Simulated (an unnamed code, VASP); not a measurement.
# Cross-check of CsAgMoO4 between VASP and the unnamed code, part 2 of 2

One calculation is typed for both programs; each brings its own data sets. How far apart do they land? The cell is generated by rule, not measured, and may not be a known phase. The cell is taken from a series of runs on this material, whose earlier steps may have relaxed, scaled, displaced or heated it; both programs get it as it stands.

VASP 6.6.1 and the unnamed code.

So far: The starting structure; VASP: zone-centre phonons, PBE with D4.

The structure was built from a prototype and need not be the compound's stable phase.

### 3. The unnamed code: zone-centre phonons, PBE with D4

Level of this step: the unnamed code beside VASP: Kohn-Sham DFT, plane waves, PBE with D4 (unnamed code).

The unnamed code runs on its default PAW (the set named soft_2) files.

The same cell, functional and mesh now go to the unnamed code, which takes its cutoff from its data sets.

File input.yaml:

```yaml
crystal:
  lattice:
    - [0.0, 4.6134148383, 4.6134148383]
    - [4.6134148383, 0.0, 4.6134148383]
    - [4.6134148383, 4.6134148383, 0.0]
  atoms:
    - { symbol: Cs, position: [0.75, 0.75, 0.75] }
    - { symbol: Ag, position: [0.5, 0.5, 0.5] }
    - { symbol: Mo, position: [0.25, 0.25, 0.25] }
    - { symbol: O, position: [0.9169708176, 0.3610097275, 0.3610097275] }
    - { symbol: O, position: [0.3610097275, 0.3610097275, 0.9169708176] }
    - { symbol: O, position: [0.3610097275, 0.9169708176, 0.3610097275] }
    - { symbol: O, position: [0.3610097275, 0.3610097275, 0.3610097275] }
kpoints:
  mp_grid: { grid: [4, 4, 4] }
hamiltonian:
  xc: pbe
  dispersion: d4
scf:
  occupations: { method: fixed }
output:
  eigenvalues: true
phonons:
  method: dfpt
  qmesh: [2, 2, 2]
  temperatures: { t_max: 1000, t_step: 50 }
  qpath:
    path:
      - [[0.0, 0.0, 0.0], [-0.5, -0.5, 0.0], [-0.375, -0.375, 0.25]]
      - [[-0.375, 0.0, 0.375], [0.0, 0.0, 0.0], [0.0, 0.0, 0.5], [-0.5, -0.25, 0.25], [-0.5, -0.5, 0.0]]
    npoints: 10
  non_analytic_term:
    high_frequency_dielectric_tensor: [[2.8363, 0.0, 0.0], [0.0, 2.8363, 0.0], [0.0, 0.0, 2.8363]]
    born_effective_charges:
      - { species: Cs, tensor: [[1.3015, 0.0, 0.0], [0.0, 1.3015, 0.0], [0.0, 0.0, 1.3015]] }
      - { species: Ag, tensor: [[1.2276, 0.0, 0.0], [0.0, 1.2276, 0.0], [0.0, 0.0, 1.2276]] }
      - { species: Mo, tensor: [[3.5415, 0.0, 0.0], [0.0, 3.5415, 0.0], [0.0, 0.0, 3.5415]] }
      - { species: O, tensor: [[-1.5177, 0.9661, 0.9661], [0.9661, -1.5177, -0.9661], [0.9661, -0.9661, -1.5177]] }
      - { species: O, tensor: [[-1.5177, -0.9661, 0.9661], [-0.9661, -1.5177, 0.9661], [0.9661, 0.9661, -1.5177]] }
      - { species: O, tensor: [[-1.5177, 0.9661, -0.9661], [0.9661, -1.5177, 0.9661], [-0.9661, 0.9661, -1.5177]] }
      - { species: O, tensor: [[-1.5177, -0.9661, -0.9661], [-0.9661, -1.5177, -0.9661], [-0.9661, -0.9661, -1.5177]] }
    source: "zone-centre run at this cell"
```

Run with:

```
$ dft run input.yaml --threads 8 --pin off --max-ram 14336MiB --backend cpu --events-out ev --progress --plain --runs-dir out
```

Numbers of over 12 decimals in the logs are rounded to 6 here.

What it wrote:

```text
Warning: phonons: the dynamical matrix that this run interpolates holds no multipole term above the dipole-dipole one, and a site of this crystal is no centre of inversion, so its interpolated transverse optical and acoustic branches and sound speeds can stay off near Gamma, and the density of states and the thermodynamics with them. What a run solves at a wave vector of phonons.qpoints, Gamma apart, where the deck admits one, is free of this, and under fd what a larger phonons.supercell samples
Engine: dft, aarch64-unknown-linux-gnu
Pseudopotentials: kind: paw
Pseudopotential: Cs, paw, valence charge 9, recommended cutoff 420 eV (normal), Cs.paw
Pseudopotential: Ag, paw, valence charge 19, recommended cutoff 420 eV (normal), Ag.paw
Pseudopotential: Mo, paw, valence charge 14, recommended cutoff 420 eV (normal), Mo.paw
Pseudopotential: O, paw, valence charge 6, recommended cutoff 420 eV (normal), O.paw
Functional definition: PBE
  parameter kappa = 0.804
  parameter beta = 0.066725
  exchange = pbe_x(kappa = kappa, mu = beta*pi^2/3)
  correlation = pbe_c(beta = beta)
Crystal: 7 atoms, lattice volume = 196.380 Å³
Basis set: ecut = 420 eV, 3839 PW (Γ), exchange–correlation on 90×90×90 points (8 copies of the dense FFT grid, shifted against one another)
Bands: 40, of which v1, the nominal top of the filled ones, is band 33 counted from 1 (32 counted from 0)
Symmetry: 24 space group operations
k-points: 8 of 64 (time reversal used)
Non-local potential: Cs, projectors of the file, l = 0: 3, l = 1: 2, l = 2: 2, l = 3: 2
Non-local potential: Ag, projectors of the file, l = 0: 3, l = 1: 2, l = 2: 2, l = 3: 1
Non-local potential: Mo, projectors of the file, l = 0: 3, l = 1: 2, l = 2: 2, l = 3: 1
Non-local potential: O, projectors of the file, l = 0: 2, l = 1: 2, l = 2: 1
PAW form: soft (Blöchl's): semilocal exchange-correlation on the pseudo side does not see the compensation charge
PAW one-centre angular grid: Cs, 194 points (default); XC on 64 Gauss nodes
PAW one-centre angular grid: Ag, 590 points (default); XC on 64 Gauss nodes
PAW one-centre angular grid: Mo, 590 points (default); XC on 64 Gauss nodes
PAW one-centre angular grid: O, 110 points (default); XC on 64 Gauss nodes
Initial density: superposition of atomic densities (neutral atoms: chi_scale 0, normalization atom), corrected by the library's trained network
Initial wavefunctions: pseudopotential atomic-orbital guess
Functional: x = pbe(κ = 0.804, μ = 0.219515), c = pbe(β = 0.066725)
SCF iter   1: F=—  HF=-20489.582617 eV  |F-HF|=—  |Δ(HF+E_count)|=         —  Δρ=3.32e-3  dr2=3.93e-2  ethr=1.77e-3  ⟨swp⟩=4.9  Hψ=1155  notcnv=0  defer=37
preconditioner: auto → Resta (q_TF=auto, 2.275 Å⁻¹)  ε∞=4.1  [insulator: Δε(μ)=2.823 eV  Ē_g=10.653 eV  n_scr=50 (ndim 8)  ℏωp=18.7 eV  f_vac=0.315  ε∞_Penn≈4.1]
SCF iter   2: F=—  HF=-20489.575263 eV  |F-HF|=—  |Δ(HF+E_count)|=   7.35e-3  Δρ=1.63e-3  dr2=4.45e-3  ethr=5.95e-5  ⟨swp⟩=2.4  Hψ=570  notcnv=0  defer=38
SCF iter   3: F=—  HF=-20489.574615 eV  |F-HF|=—  |Δ(HF+E_count)|=   6.48e-4  Δρ=8.32e-4  dr2=1.79e-3  ethr=6.75e-6  ⟨swp⟩=2.0  Hψ=566  notcnv=0  defer=38
SCF iter   4: F=—  HF=-20489.574485 eV  |F-HF|=—  |Δ(HF+E_count)|=   1.29e-4  Δρ=4.87e-4  dr2=6.51e-4  ethr=2.70e-6  ⟨swp⟩=2.0  Hψ=454  notcnv=0  defer=38
SCF iter   5: F=—  HF=-20489.574384 eV  |F-HF|=—  |Δ(HF+E_count)|=   1.01e-4  Δρ=1.45e-4  dr2=5.52e-5  ethr=9.86e-7  ⟨swp⟩=2.0  Hψ=454  notcnv=0  defer=38
SCF iter   6: F=—  HF=-20489.574370 eV  |F-HF|=—  |Δ(HF+E_count)|=   1.44e-5  Δρ=5.31e-5  dr2=7.74e-6  ethr=8.37e-8  ⟨swp⟩=2.0  Hψ=462  notcnv=0  defer=32
SCF iter   7: F=—  HF=-20489.574391 eV  |F-HF|=—  |Δ(HF+E_count)|=   2.13e-5  Δρ=1.29e-5  dr2=5.31e-7  ethr=1.17e-8  ⟨swp⟩=2.0  Hψ=464  notcnv=0  defer=31
SCF iter   8: F=—  HF=-20489.574515 eV  |F-HF|=—  |Δ(HF+E_count)|=   1.24e-4  Δρ=2.97e-6  dr2=3.09e-8  ethr=8.04e-10  ⟨swp⟩=2.0  Hψ=472  notcnv=0  defer=20
SCF iter   9: F=—  HF=-20489.574515 eV  |F-HF|=—  |Δ(HF+E_count)|=   1.12e-8  Δρ=7.14e-7  dr2=2.16e-9  ethr=4.68e-11  ⟨swp⟩=2.1  Hψ=460  notcnv=0  defer=20
SCF iter  10: F=—  HF=-20489.574515 eV  |F-HF|=—  |Δ(HF+E_count)|=   8.91e-9  Δρ=2.29e-7  dr2=1.84e-10  ethr=3.27e-12  ⟨swp⟩=2.0  Hψ=464  notcnv=0  defer=20
SCF iter  11: F=—  HF=-20489.574515 eV  |F-HF|=—  |Δ(HF+E_count)|=   1.12e-9  Δρ=9.21e-8  dr2=1.87e-11  ethr=1.00e-12  ⟨swp⟩=2.0  Hψ=428  notcnv=0  defer=20
SCF iter  12: F=-20489.574515 eV  HF=-20489.574515 eV  |F-HF|=7.28e-12  |Δ(HF+E_count)|=  4.37e-11  Δρ=2.94e-8  dr2=1.94e-12  ethr=1.00e-12  ⟨swp⟩=13.0  Hψ=1718  notcnv=0
SCF 1 converged in 12 iterations: F = -20489.574515 eV  dr2 = 1.94e-12
  greatest PAW one-centre occupation: 1.000 electrons in one spin orbital (limit 2), on the Ag atom at site 1 (counted from 0), in its partial waves of l = 0
NSCF: frozen V_eff on 8 k-points
NSCF: frozen V_eff on 24 k-points
DFPT response loops at q = (0, 0, 0) (fractional): preconditioner auto → none (the input reference at scf.mixing.eps_inf says where Resta's filter doesn't serve); β = 0.50; Broyden in place of MSR1
NSCF: frozen V_eff on 72 k-points
DFPT response loops at q = (0, 0, -0.5) (fractional): mixed as the last ones told, above
NSCF: frozen V_eff on 72 k-points
DFPT response loops at q = (0, -0.5, -0.5) (fractional): mixed as the last ones told, above
SCF converged after 12 iterations
Free energy (F): -20489.574515 eV
Harris-Foulkes:  -20489.574515 eV  (|F-HF|=7.28e-12)
Internal energy: -20489.574515 eV  (E = F + TS)
E sigma→0 (E₀):  -20489.574515 eV
Fermi energy:    2.689859 eV
--- Per-component energies (eV) ---
  E_band       = -950.751019
  E_kinetic    = 1804.205157
  E_local      = -9703.625604  (includes V_loc(G=0)·N_el)
  E_nonlocal   = 446.753499
  E_hartree    = 4091.410654
  E_xc         = -833.062928
  E_vxc        = -959.993618  (∫ρ·V_xc dr)
  E_paw        = -12803.320153  (= ΣΔE_a)
  E_vpaw       = -720.922041  (= ΣTr[D̂ρ^β])
  E_aug_tail   = 0.010187  (compensation charges beyond the density's cutoff)
  E_ewald      = -3490.992158
  E_disp       = -0.953169  (pairwise vdW)
  E_smearing   = -0.000000  (= −TS)
  E_closure    = 0.000000  (closes the sum)
  Σ components = -20489.574515   (vs F -20489.574515, Δ=0.00e0)
--- Band table (eV; the first three rows and the last of 8) ---
  k-point 0: bands = [... 29 lower, 1.5002, 1.9503, 1.9503, 1.9503, 5.5942, 6.5272, 6.5272, 8.3473, ... 3 higher]
  k-point 1: bands = [... 29 lower, 1.6698, 2.2888, 2.2888, 2.3279, 6.0004, 6.5043, 6.5043, 7.6991, ... 3 higher]
  k-point 2: bands = [... 29 lower, 1.6889, 2.5490, 2.5490, 2.6859, 6.4829, 6.4829, 6.4979, 7.3763, ... 3 higher]
  k-point 7: bands = [... 29 lower, 2.2831, 2.4789, 2.6576, 2.6899, 6.2841, 6.5133, 6.7238, 7.5756, ... 3 higher]
--- Phonons (Γ-DFPT): 4 representative perturbations + reference (Σ response iterations 15) ---
  ASR residual: 1.484e-5 → 0.000e0 eV/Å²; symmetrization residual: 3.676e-6 eV/Å²
  pairwise dispersion correction: d4 (s6 = 1.0, s8 = 0.95948085, s9 = 1.0, a1 = 0.38574991, a2_bohr = 4.80688534), with the weights of each atom's references fixed at the reference crystal's, and the forces and stress that the weights' published response gives there kept as a pressure on the atom's counted neighbours (hamiltonian.dispersion)
  ASR residual per site (eV/Å²): 4.32e-6 1.48e-5 1.32e-5 1.35e-5 1.35e-5 1.35e-5 1.35e-5
  Γ frequencies (cm⁻¹): -105.77 -105.77 -105.77 -13.09 -13.09 -13.09 0.00 0.00 0.00 110.92 110.92 110.92 267.63 267.63 309.69 309.69 309.69 834.07 834.07 834.07 908.37
--- Phonons (arbitrary-q DFPT): 3 irreducible q on the 2×2×2 mesh ---
  q = [0.0000, 0.0000, 0.0000] (star 1, of the zone-centre solve; hermiticity 1.29e-7, symmetrization 4.36e-13): -105.77 -105.77 -105.77 -13.09 -13.09 -13.09 0.00 0.00 0.00 110.92 110.92 110.92 267.63 267.63 309.69 309.69 309.69 834.07 834.07 834.07 908.37
  q = [0.0000, 0.0000, -0.5000] (star 4, 6 solved perturbations in 156 linear systems a pass and spin channel, the states on 36 of 64 k-point pairs; hermiticity 1.56e-7, symmetrization 6.83e-13): -106.06 -92.76 -92.76 -27.50 -27.50 -7.63 -7.63 16.36 70.08 125.23 125.23 132.22 265.76 265.76 302.33 302.33 310.79 834.49 834.49 896.66 905.59
  q = [0.0000, -0.5000, -0.5000] (star 3, 8 solved perturbations in 153 linear systems a pass and spin channel, the states on 36 of 64 k-point pairs; hermiticity 1.50e-7, symmetrization 2.25e-13): -97.43 -97.43 -89.85 -41.45 -41.45 8.31 25.85 25.85 97.53 102.80 138.54 138.54 262.69 275.87 294.62 294.62 311.56 835.22 835.22 900.56 901.38
  sum rule: each row above includes the acoustic sum rule's correction from the zone centre's row sums; it moved no ω² by more than (0.57 cm⁻¹)²
  mesh force constants: q→R imaginary residual 1.15e-17; ASR residual 1.484e-5 → 0.000e0 eV/Å²; symmetrization residual 2.842e-14 eV/Å²
  interpolated dispersion: 63 rows × 21 modes
  density of states and harmonic sums: on the 12×12×12 q-mesh, interpolated from the force constants of a 2×2×2 supercell (with the dipole–dipole term of supplied tensors)
  largest difference from the sums on the solved wave vectors: F 2.88e-1 eV, S 3.71e-4 and C_V 8.26e-5 eV/K
  zero-point energy: 0.335892 eV/cell   skipped modes (ω ≤ 0): 404, of them read as no rigid motion or as one in doubt: 401 (5.538e0 modes/cell left out, lowest -106.06 cm⁻¹)   left out of the sums: 2.64e-1 of the cell's modes: C_V's classical limit lies that fraction below 3 k_B per atom; for a crystal, a wire or a layer, F and S can be off by more, and a phonons.interpolated_qmesh denser along its periods is the remedy for the sampling
```

The job ended after 59 s (8 threads of Arm Neoverse V2, shared host; peak memory 1.5 GiB).

### 4. Side by side

Known differences besides the potentials themselves: fixed occupations in the unnamed code, narrow Gaussian smearing in VASP; VASP's run holds the zone centre alone; the data sets hold 66 valence electrons in the unnamed code (on its default PAW (the set named soft_2) files) and 58 in VASP; the cutoff is 420 eV in the unnamed code and 600 eV in VASP; the unnamed code takes the dispersion share of the force constants at frozen C6 weights, VASP differentiates the full forces; VASP uses finite displacements, the unnamed code perturbation theory. Total energies have different zeros and are not compared.

Both answers:

```
                                                   quantity  unnamed   VASP  difference
optical mode 1 to 3 (imaginary, printed as negative) (cm⁻¹)  -105.8  -109.7        +3.9
optical mode 4 to 6 (imaginary, printed as negative) (cm⁻¹)   -13.1   -11.8        -1.3
                                 optical mode 7 to 9 (cm⁻¹)   110.9   111.0     -0.11 %
                               optical mode 10 to 11 (cm⁻¹)   267.6   266.4     +0.44 %
                               optical mode 12 to 14 (cm⁻¹)   309.7   308.1     +0.53 %
                               optical mode 15 to 17 (cm⁻¹)   834.1   835.8     -0.20 %
                                     optical mode 18 (cm⁻¹)   908.4   905.8     +0.28 %
```

Modes are paired by rising frequency, not by their patterns, so a pair may set unlike modes beside each other; they are those without the splitting of longitudinal modes.

### 5. Results

| Property | Result |
| --- | --- |
| r.m.s. difference of the optical zone-centre modes, each program's sorted by frequency (zone-centre phonons, PBE with D4) | 2.1 cm⁻¹ |
| difference in optical mode 12 to 14 (zone-centre phonons, PBE with D4) | +0.5 % |

In words: The r.m.s. difference of the optical zone-centre modes, each program's sorted by frequency is 2.1 cm⁻¹ (zone-centre phonons, PBE with D4). The data sets hold unlike numbers of valence electrons (66 in the unnamed code and 58 in VASP), so part of the differences may come from the potentials. Among the rows given in per cent, the largest difference of the zone-centre phonons, PBE with D4 pair is in optical mode 12 to 14, +0.5 %. Such differences can come from data sets, numerical settings and the points named under the comparisons, not from the functional's error against experiment.

[Lines on the potential files, build, host, timing and source positions are cut from VASP's logs without a mark.]

[Logs are printed without paths, hosts, clocks, repeated set-up lines and the standing remarks that a program may print on its own settings, such as how far it seeks lower states.]

[Hosts, paths, dates, database ids (printed as entryN), source tags and the programs' standing remarks are cut or masked in the printed files.]

[VASP runs that did not converge can be left out without a line of their own.]
